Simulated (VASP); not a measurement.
# Nb (P6/mmm) in VASP: relaxation of shape and atoms at fixed volume with PBE

Aim: the relaxation of shape and atoms at fixed volume of Nb with PBE.

All numbers are computed with VASP 6.6.1; they aren't measurements. Logs are shortened: lines on timing, memory, paths and dates and some standing lists are left out, and cuts for length are marked.

## Step 1: The crystal as given

Symmetry: P6/mmm, No. 191, hexagonal system. The conventional cell has a = 4.496 Å, b = 4.496 Å, c = 2.472 Å, α = 90.00°, β = 90.00°, γ = 120.00°. Nb (site symmetry 6/mmm) has 2 Nb at 2.47 Å as nearest neighbours. Nb (site symmetry -6m2) has 5 Nb at 2.47 to 2.60 Å as nearest neighbours.

This isn't the form of Nb at room conditions, which is bcc.

## Step 2: Relaxation of shape and atoms at fixed volume, PBE

The input, INCAR:

```
ALGO = Normal ; EDIFF = 1E-6
EDIFFG = -0.005 ; ENCUT = 600
GGA = PE ; IBRION = 2
ISIF = 4 ; ISMEAR = -1
LASPH = T ; LCHARG = F
LREAL = F ; LWAVE = F
NELM = 100 ; NSW = 50
PREC = Accurate ; SIGMA = 0.05
```

The input, KPOINTS:

```
k-points
0
Gamma
  9 9 12
```

The input, POSCAR:

```
Nb
1.0
    4.4959469775      0.0000000000      0.0000000000
   -2.2479734888      3.8936042966      0.0000000000
    0.0000000000      0.0000000000      2.4716378824
Nb
3
Direct
    0.0000000000      0.0000000000      0.0000000000
    0.3333333333      0.6666666667      0.5000000000
    0.6666666667      0.3333333333      0.5000000000
```

Potentials or basis: VASP PAW PBE potentials, release 64 (Nb_sv).

Launch:

```sh
$ cat potpaw_PBE.64/Nb_sv/POTCAR > POTCAR
$ mpirun -np 1 vasp_std > vasp.out
```

OUTCAR:

```text
EDIFF = 1E-6
   EDIFFG = -0.005
   ENCUT = 600
   GGA = PE
   IBRION = 2
   ISIF = 4
   ISMEAR = -1
   LASPH = T
   LREAL = F
   NELM = 100
   NSW = 50
   PREC = Accurate

 ion  position               nearest neighbor table
   1  0.000  0.000  0.000-   2 2.87   3 2.87   2 2.87   3 2.87   3 2.87   3 2.87   2 2.87   2 2.87
                             3 2.87   3 2.87   2 2.87   2 2.87
   2  0.333  0.667  0.500-   3 2.60   3 2.60   3 2.60   1 2.87   1 2.87   1 2.87   1 2.87   1 2.87
                             1 2.87
   3  0.667  0.333  0.500-   2 2.60   2 2.60   2 2.60   1 2.87   1 2.87   1 2.87   1 2.87   1 2.87
                             1 2.87

  LATTYP: Found a hexagonal cell.
 ALAT       =     4.4959469775
 C/A-ratio  =     0.5497480052

  Lattice vectors:

 A1 = (   4.4959469775,   0.0000000000,   0.0000000000)
 A2 = (  -2.2479734888,   3.8936042966,   0.0000000000)
 A3 = (   0.0000000000,   0.0000000000,   2.4716378824)

Analysis of symmetry for initial positions (statically):
=====================================================================
 Subroutine PRICEL returns:
 Original cell was already a primitive cell.

 Routine SETGRP: Setting up the symmetry group for a
 hexagonal supercell.

 Subroutine GETGRP returns: Found 24 space group operations
 (whereof 24 operations were pure point group operations)
 out of a pool of 24 trial point group operations.

The static configuration has the point symmetry D_6h.

Analysis of symmetry for dynamics (positions and initial velocities):
=====================================================================
 Subroutine PRICEL returns:
 Original cell was already a primitive cell.

 Routine SETGRP: Setting up the symmetry group for a
 hexagonal supercell.

 Subroutine GETGRP returns: Found 24 space group operations
 (whereof 24 operations were pure point group operations)
 out of a pool of 24 trial point group operations.

The dynamic configuration has the point symmetry D_6h.

 Subroutine INISYM returns: Found 24 space group operations
 (whereof 24 operations are pure point group operations),
 and found     1 'primitive' translations

----------------------------------------------------------------------------------------

                                     Primitive cell

  volume of cell :      43.2671

  direct lattice vectors                    reciprocal lattice vectors
     4.495946978  0.000000000  0.000000000     0.222422552  0.128415720  0.000000000
    -2.247973489  3.893604297  0.000000000     0.000000000  0.256831440  0.000000000
     0.000000000  0.000000000  2.471637882     0.000000000  0.000000000  0.404590012

  length of vectors
     4.495946978  4.495946978  2.471637882     0.256831440  0.256831440  0.404590012

  position of ions in fractional coordinates (direct lattice)
     0.000000000  0.000000000  0.000000000
     0.333333333  0.666666667  0.500000000
     0.666666667  0.333333333  0.500000000

  ion indices of the primitive-cell ions
   primitive index   ion index
                 1           1
                 2           2
                 3           3

----------------------------------------------------------------------------------------

 KPOINTS: k-points

Automatic generation of k-mesh.
 Grid dimensions read from file:
 generate k-points for:    9    9   12

 Generating k-lattice:

  Cartesian coordinates                     Fractional coordinates (reciprocal lattice)
     0.024713617  0.014268413  0.000000000     0.111111111  0.000000000  0.000000000
     0.000000000  0.028536827  0.000000000     0.000000000  0.111111111  0.000000000
     0.000000000  0.000000000  0.033715834     0.000000000  0.000000000  0.083333333

  Length of vectors
     0.028536827  0.028536827  0.033715834

  Shift w.r.t. Gamma in fractional coordinates (k-lattice)
     0.000000000  0.000000000  0.000000000

 Subroutine IBZKPT returns following result:
 ===========================================

 Found     84 irreducible k-points:

 Following reciprocal coordinates:
            Coordinates               Weight
  0.000000  0.000000  0.000000      1.000000
  0.111111  0.000000  0.000000      6.000000
  0.222222  0.000000  0.000000      6.000000
  0.333333  0.000000  0.000000      6.000000
  0.444444  0.000000  0.000000      6.000000
  0.111111  0.111111  0.000000      6.000000
[... 16 lines left out ...]
  0.333333  0.222222  0.083333     24.000000
  0.333333  0.333333  0.083333      4.000000
 [... further k-points ...]
   k-points           NKPTS =     84   k-points in BZ     NKDIM =     84   number of bands    NBANDS=     23
   number of dos      NEDOS =    301   number of ions     NIONS =      3
   total plane-waves  NPLWV =  25920
   dimension x,y,z NGX =    36 NGY =   36 NGZ =   20
   dimension x,y,z NGXF=    72 NGYF=   72 NGZF=   40
   ions per type =               3
   NGX,Y,Z   is equivalent  to a cutoff of  13.31, 13.31, 13.45 a.u.
   NGXF,Y,Z  is equivalent  to a cutoff of  26.62, 26.62, 26.90 a.u.
 SYSTEM =  unknown system
   PREC   = accura    normal or accurate (medium, high low for compatibility)
   ISTART =      0    job   : 0-new  1-cont  2-samecut
   ICHARG =      2    charge: 1-file 2-atom 10-const
   ISPIN  =      1    spin polarized calculation?
   LNONCOLLINEAR =      F non collinear calculations
   LSORBIT =      F    spin-orbit coupling
   LASPH  =      T    aspherical Exc in radial PAW
   ENCUT  =  600.0 eV  44.10 Ry    6.64 a.u.   8.98  8.98  4.94*2*pi/ulx,y,z
   NELM   =    100;   NELMIN=  2; NELMDL= -5     # of ELM steps
   EDIFF  = 0.1E-05   stopping-criterion for ELM
   LREAL  =      F    real-space projection
   EDIFFG = -.5E-02   stopping-criterion for IOM
   NSW    =     50    number of steps for IOM
   IBRION =      2    ionic relax: 0-MD 1-quasi-New 2-CG
   NFREE  =      1    steps in history (QN), initial steepest desc. (CG)
   ISIF   =      4    stress and relaxation
   ISYM   =      2    0-nonsym 1-usesym 2-fastsym
   POTIM  = 0.5000    time-step for ionic-motion
   TEBEG  =    0.0;   TEEND  =   0.0 temperature during run
   PSTRESS=    0.0 pullay stress
   NELECT =      39.0000    total number of electrons
   NUPDOWN=      -1.0000    fix difference up-down
   EMIN   =  10.00;   EMAX   =-10.00  energy-range for DOS
   EFERMI =   0.00;   METHOD = LEGACY
   ISMEAR =    -1;   SIGMA  =   0.05  broadening in eV -4-tet -1-fermi 0-gaus
   EFERMI_NEDOS =   21; number of points for ismear=-14 and -15
   IALGO  =     38    algorithm
   IMIX   =      4    mixing-type and parameters
     AMIX     =   0.40;   BMIX     =  1.00
     AMIX_MAG =   1.60;   BMIX_MAG =  1.00
  volume/ion in A,a.u.               =      14.42        97.33
  Fermi-wavevector in a.u.,A,eV,Ry     =   1.581407  2.988427 34.026119  2.500849
  Thomas-Fermi vector in A             =   2.681487
   LORBIT       =      0    0 simple, 1 ext, 2 COOP (PROOUT), +10 PAW based schemes
   GGA     = PE    functional components
   LHFCALC =     F    Hartree Fock is set to
   AEXX    =    0.0000 exact exchange contribution
   IVDW    =     0    specifies the selected vdW correction
   LEPSILON=     F    determine dielectric tensor
   LRPA    =     F    only Hartree local field effects (RPA)
 conjugate gradient relaxation of ions
 non-spin polarized calculation
  energy-cutoff  :      600.00
  volume of cell :       43.27
 maximum number of plane-waves:      1458
 NGX is ok and might be reduce to    36
   NGX = 17   NGY = 17   NGZ =  9

--------------------------------------- Ionic step        1  -------------------------------------------

 number of electron      39.0000001 magnetization

 Free energy of the ion-electron system (eV)
  ---------------------------------------------------
  ext. energy  EPLUGINS =         0.00000000
  ---------------------------------------------------
  free energy    TOTEN  =       -28.04209885 eV

  energy without entropy =      -28.02505645  energy(sigma->0) =      -28.03357765

------------------------ aborting loop because EDIFF is reached ----------------------------------------

  FORCE on cell =-STRESS in cart. coord.  units (eV):
  Direction    XX          YY          ZZ          XY          YZ          ZX
  --------------------------------------------------------------------------------------
  -------------------------------------------------------------------------------------
  Total       16.7639867     16.7639867     18.8919768     -0.0000000      0.0000000      0.0000000
  in kB      620.7690471    620.7690471    699.5683448     -0.0000000      0.0000000      0.0000000
  external PRESSURE =     647.0354797 kB  Pullay stress =       0.0000000 kB
[... 59 lines left out ...]
  energy  without entropy=      -28.0190288711  energy(sigma->0) =      -28.02786498

--------------------------------------- Ionic step        3  -------------------------------------------

 number of electron      39.0000001 magnetization

 Free energy of the ion-electron system (eV)
  ---------------------------------------------------
  ext. energy  EPLUGINS =         0.00000000
  ---------------------------------------------------
  free energy    TOTEN  =       -28.05271981 eV

  energy without entropy =      -28.03553454  energy(sigma->0) =      -28.04412718

 E-fermi :  14.8701     XC(G=0): -13.6860

 val. band max:       14.8643519458   @ k =   0.2222   0.2222   0.3333
 cond. band min:      14.8721365077   @ k =   0.2222   0.2222   0.0833
 fundamental gap:      0.0077845619
 Fermi energy:        14.8701462785

 k-point     1 :       0.0000    0.0000    0.0000
  band No.  band energies     occupation
      1     -39.8154      2.00000
      2     -39.2328      2.00000
      3     -39.2159      2.00000
      4     -16.4538      2.00000
      5     -16.4538      2.00000
      6     -15.9894      2.00000
[... 613 lines left out ...]
     22      17.0906      0.00000
     23      17.0906      0.00000

 [... further k-points ...]

------------------------ aborting loop because EDIFF is reached ----------------------------------------

  FORCE on cell =-STRESS in cart. coord.  units (eV):
  Direction    XX          YY          ZZ          XY          YZ          ZX
  --------------------------------------------------------------------------------------
  -------------------------------------------------------------------------------------
  Total       17.3815014     17.3815014     17.3718737     -0.0000000     -0.0000000      0.0000000
  in kB      643.6355636    643.6355636    643.2790530     -0.0000000     -0.0000000      0.0000000
  external PRESSURE =     643.5167267 kB  Pullay stress =       0.0000000 kB
[... 18 lines left out ...]
  FREE ENERGIE OF THE ION-ELECTRON SYSTEM (eV)
  ---------------------------------------------------
  free  energy   TOTEN  =       -28.0527198125 eV

  energy  without entropy=      -28.0355345403  energy(sigma->0) =      -28.04412718

 reached required accuracy - stopping structural energy minimisation
```

Wall time 75 s (1 thread of Intel Xeon 6975P-C (Granite Rapids), shared host); peak memory 0.21 GiB.

Results:

| Quantity | Value |
| --- | --- |
| Free energy | -28.0527 eV |
| Energy gained by relaxing | 3.5 meV/atom |
| Ionic steps | 3 |
| Pressure after relaxing | 64.4 GPa |
| Band gap on the k mesh | none (metal or under the smearing width) |

The path:
| step | energy change (eV) | largest force (eV/Å) | pressure (GPa) | volume (Å³) |
| --- | --- | --- | --- | --- |
| 1 | 0.0000 | 0.0000 | 64.70 | 43.27 |
| 2 | 0.0054 | 0.0000 | 64.12 | 43.27 |
| 3 | -0.0106 | 0.0000 | 64.35 | 43.27 |

Final structure:
```xyz
3
Lattice="4.4734 0.0000 0.0000 -2.2367 3.8741 0.0000 0.0000 0.0000 2.4966" Properties=species:S:1:pos:R:3 pbc="T T T"
Nb    0.0000    0.0000    0.0000
Nb    0.0000    2.5827    1.2483
Nb    2.2367    1.2914    1.2483
```

Levels at points of the mesh, in eV from the Fermi level:
| k point | band 17 | band 18 | band 19 | band 20 | band 21 | band 22 |
| --- | --- | --- | --- | --- | --- | --- |
| (0.00, 0.00, 0.00) | -1.27 | -1.27 | -1.25 | -1.25 | 0.53 | 0.53 |
| (0.00, 0.00, 0.50) | -1.86 | -0.47 | -0.27 | -0.27 | 1.42 | 1.42 |

Caveat: the pressure on the cell as given is tens of GPa.
